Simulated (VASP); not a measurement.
# Which face does Ca expose?, part 3 of 4

How do surface energy, work function and relaxation of Ca depend on the face?

VASP 6.6.1; PBEsol; plane waves and PAW (Ca_pv).

So far. Step 3 (The bulk reference, job self-consistent run, k-mesh …): The run ends at a pressure of -0.05 GPa. Step 4 (Surface relaxation, 7 atoms, face Ca(111)): The run ended after 4 ionic steps, 0.004 eV below its first step, once the forces on the free atoms met EDIFFG = -0.03.

## Step 5: Vacuum level and density of states, 7 atoms, face Ca(111)

A static run writes the electrostatic potential without exchange and correlation (LVHAR), which is flat in the vacuum and gives the level to count from. The dipole correction cancels the field that unlike faces would set up across the vacuum.

INCAR

```
SYSTEM = Ca
PREC = Normal
ENCUT = 320
EDIFF = 1E-06
NELM = 120
ISMEAR = 1
SIGMA = 0.15
LREAL = .FALSE.
ALGO = Fast
GGA = PS
NBANDS = 35
LORBIT = 11
LWAVE = .FALSE.
LCHARG = .TRUE.
KPAR = 4
IDIPOL = 3
LDIPOL = .TRUE.
DIPOL = 0.5 0.5 0.5
LVHAR = .TRUE.
LVACPOTAV = .TRUE.
NEDOS = 1500
```

POSCAR

```
Ca
1.0
    3.8585670989      0.0000000000      0.0000000000
    1.9292835495      3.3416171299      0.0000000000
    0.0000000000      0.0000000000     33.9030410612
Ca
7
Direct
    0.0000000000      0.0000000000      0.2219933940
    0.3333333300      0.3333333300      0.3134545148
    0.6666666700      0.6666666700      0.4068841073
    0.0000000000      0.0000000000      0.5000000000
    0.3333333300      0.3333333300      0.5931158927
    0.6666666700      0.6666666700      0.6865454852
    0.0000000000      0.0000000000      0.7780066060
```

KPOINTS

```
Automatic mesh
0
Gamma
9 9 1
0 0 0
```

PAW data sets: Ca_pv (PBE family, release 64).

The run is started by

```sh
$ mpirun -np 4 vasp_std
```

The program printed:

```text
[... set-up lines as in an earlier step ...]
 entering main loop
       N       E                     dE             d eps       ncg     rms          rms(c)
DAV:   1     0.457870975950E+03    0.45787E+03   -0.19285E+04   912   0.148E+03
DAV:   2     0.527525143447E+02   -0.40512E+03   -0.40285E+03   848   0.407E+02
DAV:   3    -0.979948894800E+01   -0.62552E+02   -0.61805E+02  1088   0.177E+02
DAV:   4    -0.146107001944E+02   -0.48112E+01   -0.47296E+01  1232   0.536E+01
DAV:   5    -0.148707540931E+02   -0.26005E+00   -0.25682E+00  1360   0.116E+01    0.248E+00
RMM:   6    -0.182169636067E+02   -0.33462E+01   -0.12181E+01  1165   0.113E+01    0.442E+00
RMM:   7    -0.140640952325E+02    0.41529E+01   -0.10878E+00  1099   0.715E+00    0.139E+00
RMM:   8    -0.139945488513E+02    0.69546E-01   -0.50096E-01  1157   0.306E+00    0.718E-01
RMM:   9    -0.139954040942E+02   -0.85524E-03   -0.34989E-01  1352   0.196E+00    0.332E-01
RMM:  10    -0.140045469686E+02   -0.91429E-02   -0.91769E-02  1273   0.102E+00    0.223E-01
RMM:  11    -0.140117218324E+02   -0.71749E-02   -0.29321E-02  1279   0.598E-01    0.224E-01
RMM:  12    -0.140068854653E+02    0.48364E-02   -0.19273E-02  1164   0.481E-01    0.104E-01
RMM:  13    -0.140069948428E+02   -0.10938E-03   -0.55379E-03  1406   0.252E-01    0.379E-02
RMM:  14    -0.140075724335E+02   -0.57759E-03   -0.20304E-03  1245   0.131E-01    0.226E-02
RMM:  15    -0.140075675156E+02    0.49179E-05   -0.99972E-04  1355   0.775E-02    0.153E-02
RMM:  16    -0.140075489586E+02    0.18557E-04   -0.43336E-04  1232   0.568E-02    0.844E-03
RMM:  17    -0.140075708751E+02   -0.21916E-04   -0.16565E-04  1182   0.296E-02    0.705E-03
RMM:  18    -0.140076093895E+02   -0.38514E-04   -0.54023E-05   950   0.236E-02    0.413E-03
RMM:  19    -0.140076385645E+02   -0.29175E-04   -0.10257E-05   935   0.149E-02    0.211E-03
RMM:  20    -0.140076883625E+02   -0.49798E-04   -0.56689E-06   893   0.120E-02    0.123E-03
RMM:  21    -0.140077139149E+02   -0.25552E-04    0.24100E-06   881   0.985E-03    0.783E-04
RMM:  22    -0.140077231685E+02   -0.92535E-05    0.12543E-06   772   0.697E-03    0.443E-04
RMM:  23    -0.140077249797E+02   -0.18112E-05    0.21969E-06   763   0.611E-03    0.257E-04
RMM:  24    -0.140077250711E+02   -0.91462E-07    0.12687E-06   710   0.480E-03
 -----------------------------------------------------------------------------
|                                                                             |
|           W    W    AA    RRRRR   N    N  II  N    N   GGGG   !!!           |
|           W    W   A  A   R    R  NN   N  II  NN   N  G    G  !!!           |
|           W    W  A    A  R    R  N N  N  II  N N  N  G       !!!           |
|           W WW W  AAAAAA  RRRRR   N  N N  II  N  N N  G  GGG   !            |
|           WW  WW  A    A  R   R   N   NN  II  N   NN  G    G                |
|           W    W  A    A  R    R  N    N  II  N    N   GGGG   !!!           |
|                                                                             |
|     Did not find any points to average over, which means that no vacuum     |
|     field-free region was found. Please increase the size of  your cell     |
|     in the dimension of the dipole correction to obtain accurate            |
|     workfunction values.                                                    |
|                                                                             |
 -----------------------------------------------------------------------------

   1 F= -.14007725E+02 E0= -.14006262E+02  d E =-.438911E-02
```

Wall time 50 s (4 MPI ranks of AMD EPYC 7R43, shared host); peak memory 0.84 GiB; 3.3 min of CPU time.

From OUTCAR (step 5):

```text
   NELECT =      56.0000    total number of electrons

 dipolmoment           0.000000      0.000000     -0.000000 electrons x Angstroem

 E-fermi :   0.5522

 k-point     1 :       0.0000    0.0000    0.0000
  band No.  band energies     occupation
    ...
     25      -2.5248      2.00000
     26      -1.9623      2.00000
     27      -1.3605      2.00000
     28      -0.7889      2.00000
     29       0.4352      1.96950
     30       0.7049     -0.05379
     31       1.0651     -0.00001
     32       1.4221     -0.00000
     33       1.8282     -0.00000
     34       2.2361     -0.00000
    ...

  Total        0.0584154      0.0584154     -0.3627442      0.0000000      0.0000000     -0.0000000
  in kB        0.2141001      0.2141001     -1.3295041      0.0000000      0.0000000     -0.0000000
  external PRESSURE =      -0.3004347 kB  Pullay stress =       0.0000000 kB

 POSITION                                       TOTAL-FORCE (eV/Angst)
 -----------------------------------------------------------------------------------
      0.00000      0.00000      7.52625        -0.000000     -0.000000      0.025815
      1.92928      1.11387     10.62706        -0.000000     -0.000000      0.000305
      3.85857      2.22774     13.79461         0.000000      0.000000     -0.024937
      0.00000      0.00000     16.95152        -0.000000     -0.000000      0.000000
      1.92928      1.11387     20.10843        -0.000000     -0.000000      0.024937
      3.85857      2.22774     23.27598         0.000000      0.000000     -0.000305
      0.00000      0.00000     26.37679        -0.000000     -0.000000     -0.025815
 -----------------------------------------------------------------------------------
    total drift:                                0.000000      0.000000     -0.000000

  FREE ENERGIE OF THE ION-ELECTRON SYSTEM (eV)
  ---------------------------------------------------
  free  energy   TOTEN  =       -14.0077250711 eV

  energy  without entropy=      -14.0033359589  energy(sigma->0) =      -14.00626203

 vacuum level on the upper side and lower side of the slab         3.550         3.550

[... 7 parts as in an earlier step ...]

[... 10 further parts left out ...]
```

This step gave:

| Property | Result |
| --- | --- |
| electronic cycles | 24 |
| Fermi energy | 0.5522 eV |
| dipole moment | 0, 0, 0 e·Å |
| vacuum levels | 3.55, 3.55 eV |
| work functions of the upper and lower face | 2.998, 2.998 eV |

The planar average of the electrostatic potential oscillates, so the rows of the table below give means over windows of 3.16 Å about each position, cut where the curve ends. Its maxima inside the range that stand out by 2 % of the span (Å: eV): 9.0: 1.48, 12.2: 1.65, 15.4: 1.65, 18.5: 1.65, 21.7: 1.65, 24.9: 1.48. Its minima: 7.5: -7.44, 10.6: -7.29, 13.8: -7.32, 17.0: -7.33, 20.1: -7.32, 23.3: -7.29, 26.4: -7.44.

Zero at the Fermi level. The planar average of the electrostatic potential by height; means over each step:

```
height (Å)  planar average of the electrostatic potential (eV)
      1.58                                                3.00
      4.74                                                2.48
      7.90                                               -2.55
     11.06                                               -2.28
     14.22                                               -2.29
     17.38                                               -2.29
     20.54                                               -2.29
     23.70                                               -2.33
     26.86                                               -2.46
     30.02                                                2.89
     33.18                                                3.00
```

Density of states in the PAW spheres, an atom over height of the layer and energy from the Fermi level.

Ten even steps from '0' (0.00 states/eV) to '9' (0.83 states/eV), each cell a mean:
```
8999998
7666667
3333333
4444444
2222222
2222222
1121211
1111111
1111111
0000000
0000000
0000000
0000000
0000000
0000000
0000000
0000000
0000000
0000000
0000000
0000000
0000000
```
Columns: height of the layer (Å) from 7.5 to 26.4; rows upwards: energy from the Fermi level (eV) from -7.9 to 0.5.

Valence density in the ca plane at fractional y = 0.000, with atoms of Ca within 0.2 Å of it. It is the smooth field of the valence electrons, not physical close to the nuclei.

Ten steps, logarithmic in the rise over the least value, from '0' (0.0 e/Å³) to '9' (4.4 e/Å³), each cell a mean:
```
13689974211111111111111111126899731000000000
12467752111111111111111111124677521000000000
11234321111112111111122111112343211000000000
11111111111222211111222211111222111000000000
11111111111223221111223221111111111000000000
11111111111222221111222221111111111000000000
11122221111122211111122211112222111000000000
12356532111111111111111111123565311000000000
12578863111111111111111111125888631000000000
13699974211111111111111111136999741000000000
```
Columns run along c (16.0 Å, from fractional 0.45 to 0.93 of the cell), rows up along a (3.9 Å). Atoms in or near the plane, at fractional coordinates: Ca at (0.50, 0.00), Ca at (0.78, 0.00).

The map of layer states is cut here 0.5 eV above the Fermi level, so it leaves out the states above that.

The vacuum level lies 3.00 eV above the Fermi level at the upper face; both faces agree, as the slab has next to no dipole.

The program found no field-free point at its default tolerance, but its printed level agrees with the flat part of the planar average.

On this mesh the fine structure of the density of states is sampling noise, and high empty states may be cut by the number of bands.

## Step 6: Relaxing the slab, 7 atoms, face Ca(100)

INCAR

```
SYSTEM = Ca
PREC = Normal
ENCUT = 320
EDIFF = 1E-05
NELM = 120
ISMEAR = 1
SIGMA = 0.15
LREAL = .FALSE.
ALGO = Fast
GGA = PS
NBANDS = 35
LORBIT = 11
LWAVE = .FALSE.
LCHARG = .FALSE.
KPAR = 4
IBRION = 2
NSW = 40
ISIF = 2
EDIFFG = -0.03
POTIM = 0.4
MAXMIX = 40
```

POSCAR

```
Ca
1.0
    3.8585670989      0.0000000000      0.0000000000
    0.0000000000      3.8585670989      0.0000000000
    0.0000000000      0.0000000000     31.3705137678
Ca
7
Direct
    0.0000000000      0.0000000000      0.2390780100
    0.5000000000      0.5000000000      0.3260520100
    0.0000000000      0.0000000000      0.4130260000
    0.5000000000      0.5000000000      0.5000000000
    0.0000000000      0.0000000000      0.5869740000
    0.5000000000      0.5000000000      0.6739479900
    0.0000000000      0.0000000000      0.7609219900
```

KPOINTS

```
Automatic mesh
0
Gamma
8 8 1
0 0 0
```

The run is started by

```sh
$ mpirun -np 4 vasp_std
```

The program printed:

```text
[... set-up lines as in an earlier step ...]
 entering main loop
       N       E                     dE             d eps       ncg     rms          rms(c)
DAV:   1     0.453043189749E+03    0.45304E+03   -0.19439E+04  1165   0.145E+03
DAV:   2     0.514059726043E+02   -0.40164E+03   -0.39927E+03  1066   0.401E+02
DAV:   3    -0.104053166676E+02   -0.61811E+02   -0.61097E+02  1424   0.176E+02
DAV:   4    -0.146956020063E+02   -0.42903E+01   -0.42622E+01  1486   0.525E+01
DAV:   5    -0.149654374873E+02   -0.26984E+00   -0.26825E+00  1716   0.126E+01    0.254E+00
RMM:   6    -0.164784392608E+02   -0.15130E+01   -0.11011E+01  1284   0.110E+01    0.395E+00
RMM:   7    -0.139148673711E+02    0.25636E+01   -0.11133E+00  1210   0.694E+00    0.125E+00
RMM:   8    -0.138862259714E+02    0.28641E-01   -0.81557E-01  1369   0.294E+00    0.664E-01
RMM:   9    -0.139007611673E+02   -0.14535E-01   -0.39459E-01  1434   0.196E+00    0.309E-01
RMM:  10    -0.139016281757E+02   -0.86701E-03   -0.65156E-02  1409   0.106E+00    0.163E-01
RMM:  11    -0.139047899608E+02   -0.31618E-02   -0.29917E-02  1516   0.542E-01    0.786E-02
RMM:  12    -0.139069916978E+02   -0.22017E-02   -0.16835E-02  1406   0.279E-01    0.741E-02
RMM:  13    -0.139076131992E+02   -0.62150E-03   -0.48883E-03  1394   0.212E-01    0.288E-02
RMM:  14    -0.139081352892E+02   -0.52209E-03   -0.20733E-03  1124   0.124E-01    0.239E-02
RMM:  15    -0.139081620606E+02   -0.26771E-04   -0.21851E-03  1087   0.119E-01    0.153E-02
RMM:  16    -0.139081287784E+02    0.33282E-04   -0.45325E-04  1079   0.686E-02    0.689E-03
RMM:  17    -0.139081433116E+02   -0.14533E-04   -0.29914E-04   967   0.415E-02    0.698E-03
RMM:  18    -0.139082032176E+02   -0.59906E-04   -0.76358E-05   926   0.310E-02    0.562E-03
RMM:  19    -0.139082789942E+02   -0.75777E-04   -0.72360E-05   944   0.298E-02    0.291E-03
RMM:  20    -0.139083087468E+02   -0.29753E-04   -0.19217E-05   789   0.201E-02    0.156E-03
RMM:  21    -0.139083278078E+02   -0.19061E-04   -0.55713E-06   707   0.159E-02    0.148E-03
RMM:  22    -0.139083361802E+02   -0.83724E-05   -0.93951E-06   767   0.169E-02
   1 F= -.13908336E+02 E0= -.13905171E+02  d E =-.139083E+02
 curvature:   0.00 expect dE= 0.000E+00 dE for cont linesearch  0.000E+00
 trial: gam= 0.00000 g(F)=  0.847E-03 g(S)=  0.000E+00 ort = 0.000E+00 (trialstep = 0.100E+01)
 search vector abs. value=  0.847E-03
 bond charge predicted
       N       E                     dE             d eps       ncg     rms          rms(c)
DAV:   1    -0.139088979156E+02   -0.57011E-03   -0.50241E-02  1481   0.208E+00    0.371E-02
RMM:   2    -0.139090566083E+02   -0.15869E-03   -0.19621E-03  1210   0.324E-01    0.173E-02
RMM:   3    -0.139091307251E+02   -0.74117E-04   -0.82951E-04  1366   0.177E-01    0.108E-02
RMM:   4    -0.139091260541E+02    0.46710E-05   -0.12377E-04  1187   0.692E-02    0.106E-02
RMM:   5    -0.139091287193E+02   -0.26652E-05   -0.30634E-05   764   0.331E-02
   2 F= -.13909129E+02 E0= -.13906004E+02  d E =-.792539E-03
[...]
3 F= -.13911014E+02 E0= -.13907818E+02  d E =-.267745E-02
[...]
4 F= -.13912349E+02 E0= -.13909034E+02  d E =-.401315E-02
 curvature:  -3.36 expect dE=-0.614E-03 dE for cont linesearch -0.153E-03
 ZBRENT: bracketing found
 ZBRENT: interpolating
 opt :   8.0737  next Energy=   -13.912538 (dE=-0.420E-02)
 bond charge predicted
       N       E                     dE             d eps       ncg     rms          rms(c)
DAV:   1    -0.139116501075E+02    0.69630E-03   -0.18095E-01  1450   0.388E+00    0.206E-01
RMM:   2    -0.139120181952E+02   -0.36809E-03   -0.67080E-03  1231   0.597E-01    0.162E-01
RMM:   3    -0.139122496122E+02   -0.23142E-03   -0.21054E-03  1391   0.260E-01    0.141E-01
RMM:   4    -0.139122815508E+02   -0.31939E-04   -0.29795E-04  1241   0.101E-01    0.136E-01
RMM:   5    -0.139122907061E+02   -0.91552E-05   -0.61971E-05   865   0.461E-02
   5 F= -.13912291E+02 E0= -.13909017E+02  d E =-.395453E-02
 curvature:  -4.16 expect dE=-0.356E-03 dE for cont linesearch -0.257E-04
 trial: gam= 0.01569 g(F)=  0.857E-04 g(S)=  0.000E+00 ort = 0.724E-04 (trialstep = 0.241E+01)
 search vector abs. value=  0.881E-04
 reached required accuracy - stopping structural energy minimisation
```

Wall time 2.1 min (4 MPI ranks); peak memory 0.99 GiB.

Parts of OUTCAR (step 6):

```text
   k-points           NKPTS =     15   k-points in BZ     NKDIM =     15   number of bands    NBANDS=     35

   ENCUT  =  320.0 eV  23.52 Ry    4.85 a.u.   5.63  5.63 45.76*2*pi/ulx,y,z

   NELECT =      56.0000    total number of electrons

 E-fermi :   0.3905

 k-point     1 :       0.0000    0.0000    0.0000
  band No.  band energies     occupation
    ...
     24      -2.9288      2.00000
     25      -2.3338      2.00000
     26      -1.6418      2.00000
     27      -0.9405      2.00000
     28      -0.3576      2.00000
     29       0.8451     -0.00016
     30       0.8653     -0.00007
     31       0.9742     -0.00000
     32       1.0525     -0.00000
     33       1.2499     -0.00000
    ...

  Total       -0.7882749     -0.7882749     -0.5041464      0.0000000      0.0000000      0.0000000
  in kB       -2.7040487     -2.7040487     -1.7293923      0.0000000      0.0000000      0.0000000
  external PRESSURE =      -2.3791633 kB  Pullay stress =       0.0000000 kB

 POSITION                                       TOTAL-FORCE (eV/Angst)
 -----------------------------------------------------------------------------------
      0.00000      0.00000      7.52475         0.000000      0.000000      0.021452
      1.92928      1.92928     10.20717        -0.000000      0.000000      0.010049
      0.00000      0.00000     12.95792        -0.000000     -0.000000     -0.023424
      1.92928      1.92928     15.68526        -0.000000      0.000000      0.000000
      0.00000      0.00000     18.41259         0.000000     -0.000000      0.023424
      1.92928      1.92928     21.16334        -0.000000     -0.000000     -0.010049
      0.00000      0.00000     23.84576        -0.000000      0.000000     -0.021452
 -----------------------------------------------------------------------------------
    total drift:                               -0.000000     -0.000000      0.000000

  FREE ENERGIE OF THE ION-ELECTRON SYSTEM (eV)
  ---------------------------------------------------
  free  energy   TOTEN  =       -13.9122907061 eV

  energy  without entropy=      -13.9024695735  energy(sigma->0) =      -13.90901700

[... 1 part as in an earlier step ...]

[... 15 further parts left out ...]
```

CONTCAR:

```
Ca
   1.00000000000000
     3.8585670989000000    0.0000000000000000    0.0000000000000000
     0.0000000000000000    3.8585670989000000    0.0000000000000000
     0.0000000000000000    0.0000000000000000   31.3705137677999986
  Ca
     7
Direct
     0.0000000000000000    0.0000000000000000    0.2398671142724926
     0.5000000000000000    0.5000000000000000    0.3253748067517547
     0.0000000000000000    0.0000000000000000    0.4130604992393728
     0.5000000000000000    0.5000000000000000    0.5000000000000000
     0.0000000000000000    0.0000000000000000    0.5869395007606273
     0.5000000000000000    0.5000000000000000    0.6746251932482452
     0.0000000000000000    0.0000000000000000    0.7601328857275074
```

The run keeps the 16 symmetry operations of its start, so it cannot find a distortion of lower symmetry.

Relaxation path:

```
step  energy less that of the first step (eV)  largest force (eV/Å)
   1                                   0.0000                0.0794
   2                                  -0.0008                0.0705
   3                                  -0.0027                0.0466
   4                                  -0.0040                0.0373
   5                                  -0.0040                0.0234
```

The atoms that moved most (Å):

```
atom     dx     dy      dz  length
 Ca7  0.000  0.000  -0.025   0.025
 Ca1  0.000  0.000   0.025   0.025
 Ca2  0.000  0.000  -0.021   0.021
 Ca6  0.000  0.000   0.021   0.021
```

The relaxed structure:

```
Ca
1.0
     3.85857    0.00000    0.00000
     0.00000    3.85857    0.00000
     0.00000    0.00000   31.37051
Ca
7
Direct
  0.00000 0.00000 0.23987
  0.50000 0.50000 0.32537
  0.00000 0.00000 0.41306
  0.50000 0.50000 0.50000
  0.00000 0.00000 0.58694
  0.50000 0.50000 0.67463
  0.00000 0.00000 0.76013
```

Numbers from this step:

```
electronic cycles       : 45
free energy (TOTEN)     : -13.91 eV
energy at zero smearing : -13.91 eV
Fermi energy            : 0.3905 eV
```

The run ended after 5 ionic steps, 0.004 eV below its first step, once the forces on the free atoms met EDIFFG = -0.03.

(Continued in part 4 of 4.)

[Lines on the potential files, build, host, timing and source positions are cut from VASP's logs without a mark.]

[Logs are printed without paths, hosts, clocks, repeated set-up lines and the standing remarks that a program may print on its own settings, such as how far it seeks lower states.]

[Hosts, paths, dates, database ids (printed as entryN), source tags and the programs' standing remarks are cut or masked in the printed files.]

[Runs that stopped without an error message from VASP are left out.]

[In band tables of VASP the shares of atoms and orbitals are scaled to a sum of 1 inside the atoms' spheres.]
